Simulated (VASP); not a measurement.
An input for the unnamed code (written as the equivalent of a VASP run, and not itself run):

Unnamed-code input:
```yaml
crystal:
  lattice:
    - [0.0000000, 2.1855090, 2.1855090]
    - [2.1855090, 0.0000000, 2.1855090]
    - [2.1855090, 2.1855090, 0.0000000]
  atoms:
    - { symbol: Be, position: [0.2500000, 0.2500000, 0.2500000] }
    - { symbol: Be, position: [0.7500000, 0.7500000, 0.7500000] }
    - { symbol: C, position: [0.0000000, 0.0000000, 0.0000000] }
kpoints:
  mp_grid: { grid: [9, 9, 9] }
hamiltonian:
  xc: r2scan
  pseudopotentials: { kind: paw }
scf:
  occupations: { method: gaussian, width: 0.05 }
  max_iter: 100
output: { forces: true, stress: true, eigenvalues: true }
```

Q: Write the VASP files for the same calculation (r2SCAN).

A: Several could match; the one computed here: 
**KPOINTS**
```
K-points
0
gamma
  9 9 9
0 0 0
```

File POSCAR:
```
Be2C
1
    0.0000000000     2.1855089701     2.1855089701
    2.1855089701     0.0000000000     2.1855089701
    2.1855089701     2.1855089701     0.0000000000
Be C
2 1
Direct
  0.2500000000   0.2500000000   0.2500000000
  0.7500000000   0.7500000000   0.7500000000
  0.0000000000   0.0000000000   0.0000000000
```

### INCAR
```
ALGO = Normal
EDIFF = 1E-7
ENCUT = 520
ISIF = 2
ISMEAR = 0
LASPH = .True.
LCHARG = .False.
LMIXTAU = .True.
LREAL = .False.
LWAVE = .False.
METAGGA = R2SCAN
NELM = 100
PREC = Accurate
SIGMA = 0.05
SYSTEM = Be2C
```

POTCAR, in this order: Be C (PBE.64 set). Program: vasp_std.

The two are equivalent in intent, not identical: each code has its own PAW files, so the cut-off isn't converted (ENCUT is set for VASP's; basis.ecutwfc is left out, and the unnamed code then takes the one that its files recommend); the unnamed code stops its SCF on the density residual and VASP on the energy change (EDIFF).

The compound is Be2C in the antifluorite structure. This cell is one point of a volume scan, at 1.03 of the reference volume.
